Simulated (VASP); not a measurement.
Level of theory: PBE0 hybrid, VASP's PBE PAW potentials (set 64) (plane waves; VASP).

VASP input:

### KPOINTS
```
Automatic mesh
0
Gamma
2 2 2
0 0 0
```

File POSCAR:
```
Cs2AgBiBr6
1
    0.0000000000     5.7791890000     5.7791890000
    5.7791890000     0.0000000000     5.7791890000
    5.7791890000     5.7791890000     0.0000000000
Cs Ag Bi Br
2 1 1 6
Direct
  0.7500000000   0.7500000000   0.7500000000
  0.2500000000   0.2500000000   0.2500000000
  0.5000000000   0.5000000000   0.5000000000
  0.0000000000   0.0000000000   0.0000000000
  0.7491900000   0.2508100000   0.2508100000
  0.2508100000   0.7491900000   0.7491900000
  0.2508100000   0.7491900000   0.2508100000
  0.7491900000   0.2508100000   0.7491900000
  0.2508100000   0.2508100000   0.7491900000
  0.7491900000   0.7491900000   0.2508100000
```

INCAR:
```
! general
SYSTEM   = Cs2AgBiBr6
PREC     = Accurate
ENCUT    = 300
LREAL    = .FALSE.
LASPH    = .TRUE.
ISYM     = 3

! electronic loop
EDIFF    = 1E-6
NELM     = 100
ALGO     = Normal
LMAXMIX  = 4

! smearing
ISMEAR   = -1
SIGMA    = 0.05

! functional
GGA      = PE
LHFCALC  = .TRUE.
AEXX     = 0.25
HFRCUT   = -1
PRECFOCK = Fast

! ions
ISIF     = 2

! output
LWAVE    = .FALSE.
LCHARG   = .FALSE.
```

POTCAR, in this order: Cs_sv Ag Bi_d Br (PBE.64 set). Program: vasp_std.

The run wrote:

**OSZICAR**
```
       N       E                     dE             d eps       ncg     rms          rms(c)
DAV:   1    -0.914585389261E+04   -0.91459E+04   -0.28682E+04   330   0.959E+02
DAV:   2    -0.971166919300E+04   -0.56582E+03   -0.55342E+03   395   0.258E+02
DAV:   3    -0.976841230755E+04   -0.56743E+02   -0.56544E+02   356   0.957E+01
DAV:   4    -0.976959439351E+04   -0.11821E+01   -0.11798E+01   364   0.175E+01
DAV:   5    -0.397857502729E+02    0.97298E+04   -0.36395E+01   326   0.370E+01    0.846E+00
DAV:   6    -0.382929935423E+02    0.14928E+01   -0.54782E+00   372   0.916E+00    0.466E+00
DAV:   7    -0.382839157617E+02    0.90778E-02   -0.16041E+00   356   0.500E+00    0.326E+00
DAV:   8    -0.383276673082E+02   -0.43752E-01   -0.20504E-01   369   0.180E+00    0.205E+00
DAV:   9    -0.383149150612E+02    0.12752E-01   -0.20427E-02   348   0.791E-01    0.116E+00
DAV:  10    -0.383119214269E+02    0.29936E-02   -0.12400E-02   329   0.462E-01    0.628E-01
DAV:  11    -0.383122176606E+02   -0.29623E-03   -0.30668E-03   345   0.220E-01    0.351E-01
DAV:  12    -0.383124081854E+02   -0.19052E-03   -0.52332E-04   332   0.110E-01    0.205E-01
DAV:  13    -0.383125446155E+02   -0.13643E-03   -0.23282E-04   345   0.744E-02    0.122E-01
DAV:  14    -0.383126471882E+02   -0.10257E-03   -0.10720E-04   329   0.476E-02    0.728E-02
DAV:  15    -0.383127065844E+02   -0.59396E-04   -0.37893E-05   329   0.292E-02    0.437E-02
DAV:  16    -0.383127375670E+02   -0.30983E-04   -0.14920E-05   337   0.182E-02    0.269E-02
DAV:  17    -0.383127534049E+02   -0.15838E-04   -0.67301E-06   305   0.117E-02    0.168E-02
DAV:  18    -0.383127613710E+02   -0.79661E-05   -0.31733E-06   286   0.787E-03    0.107E-02
DAV:  19    -0.383127653164E+02   -0.39454E-05   -0.14700E-06   233   0.526E-03    0.688E-03
DAV:  20    -0.383127672633E+02   -0.19469E-05   -0.83237E-07   212   0.394E-03    0.452E-03
DAV:  21    -0.383127682265E+02   -0.96320E-06   -0.42181E-07   209   0.280E-03
   1 F= -.38312768E+02 E0= -.38312768E+02  d E =-.165170E-10
```

### OUTCAR
```
------------------------ aborting loop because EDIFF is reached ----------------------------------------
  FORCE on cell =-STRESS in cart. coord.  units (eV):
  Direction    XX          YY          ZZ          XY          YZ          ZX
  --------------------------------------------------------------------------------------
  Total       -2.2655991     -2.2655991     -2.2655991      0.0000000      0.0000000      0.0000000
  in kB       -9.4029246     -9.4029246     -9.4029246      0.0000000      0.0000000      0.0000000
  external PRESSURE =      -9.4029246 kB  Pullay stress =       0.0000000 kB
  volume of cell :      386.04
      direct lattice vectors                 reciprocal lattice vectors
     0.000000000  5.779189000  5.779189000    -0.086517330  0.086517330  0.086517330
     5.779189000  0.000000000  5.779189000     0.086517330 -0.086517330  0.086517330
     5.779189000  5.779189000  0.000000000     0.086517330  0.086517330 -0.086517330
 POSITION                                       TOTAL-FORCE (eV/Angst)
 -----------------------------------------------------------------------------------
      8.66878      8.66878      8.66878        -0.000000     -0.000000     -0.000000
      2.88959      2.88959      2.88959        -0.000000     -0.000000      0.000000
      5.77919      5.77919      5.77919         0.000000     -0.000000      0.000000
      0.00000      0.00000      0.00000        -0.000000     -0.000000      0.000000
      2.89896      5.77919      5.77919        -0.254902     -0.000000      0.000000
      8.65942      5.77919      5.77919         0.254902     -0.000000      0.000000
      5.77919      2.89896      5.77919         0.000000     -0.254902      0.000000
      5.77919      8.65942      5.77919         0.000000      0.254902      0.000000
      5.77919      5.77919      2.89896         0.000000     -0.000000     -0.254902
      5.77919      5.77919      8.65942         0.000000     -0.000000      0.254902
 -----------------------------------------------------------------------------------
    total drift:                                0.000005      0.000039     -0.000028
  FREE ENERGIE OF THE ION-ELECTRON SYSTEM (eV)
  ---------------------------------------------------
  free  energy   TOTEN  =       -38.3127682265 eV

  energy  without entropy=      -38.3127682265  energy(sigma->0) =      -38.31276823

  exchange ACFDT corr.  =         0.00000000  see jH, gK, PRB 81, 115126
```
(Selected blocks of OUTCAR.)

OUTCAR:
```
 val. band max:       -0.4272984072   @ k =   0.5000   0.5000   0.0000

 cond. band min:       2.4779036085   @ k =   0.5000   0.0000   0.0000


 Fermi energy:         0.8123869922

 k-point     1 :       0.0000    0.0000    0.0000
  band No.  band energies     occupation
      1     -25.4176      2.00000
      2     -25.4176      2.00000
      3     -25.3847      2.00000
      4     -25.3847      2.00000
      5     -25.3847      2.00000
      6     -22.5593      2.00000
      7     -22.5548      2.00000
      8     -16.0486      2.00000
      9     -15.4726      2.00000
     10     -15.4726      2.00000
     11     -15.4726      2.00000
     12     -15.2905      2.00000
     13     -15.2905      2.00000
     14     -11.3236      2.00000
     15      -8.4050      2.00000
     16      -8.4050      2.00000
     17      -8.4050      2.00000
     18      -8.3563      2.00000
     19      -8.3563      2.00000
     20      -8.3563      2.00000
     21      -4.5035      2.00000
     22      -4.5035      2.00000
     23      -4.5035      2.00000
     24      -4.4060      2.00000
     25      -4.4060      2.00000
     26      -3.9317      2.00000
     27      -3.9317      2.00000
     28      -3.9317      2.00000
     29      -3.0505      2.00000
     30      -2.6165      2.00000
     31      -2.6165      2.00000
     32      -2.6165      2.00000
     33      -2.1430      2.00000
     34      -2.1430      2.00000
     35      -2.1430      2.00000
     36      -1.9505      2.00000
     37      -1.9505      2.00000
     38      -1.9505      2.00000
     39      -1.5684      2.00000
     40      -1.5684      2.00000
     41      -1.5684      2.00000
     42      -1.1440      2.00000
     43      -1.1440      2.00000
     44       3.4530      0.00000
     45       3.4530      0.00000
     46       3.4530      0.00000
     47       4.9584      0.00000
     48       6.1216      0.00000
     49       6.1216      0.00000
     50       6.4581      0.00000
     51       6.6539      0.00000
...
```

At this cut-off the stress carries a Pulay error, which pulls relaxed volumes low. Unless said otherwise, spin-orbit coupling is left out, though it shifts the bands of the heavy elements here.

The structure comes from a computed database's Cs2AgBiBr6 entry; how it stands against other phases isn't given here. The cell was not relaxed at this level. The k-mesh is coarse (spacing up to 0.47 per Å, 2π included), so the numbers may not be converged in it. The run is one of a series of settings (HFRCUT = -1, HFSCREEN removed against the base run), some of them coarse on purpose.
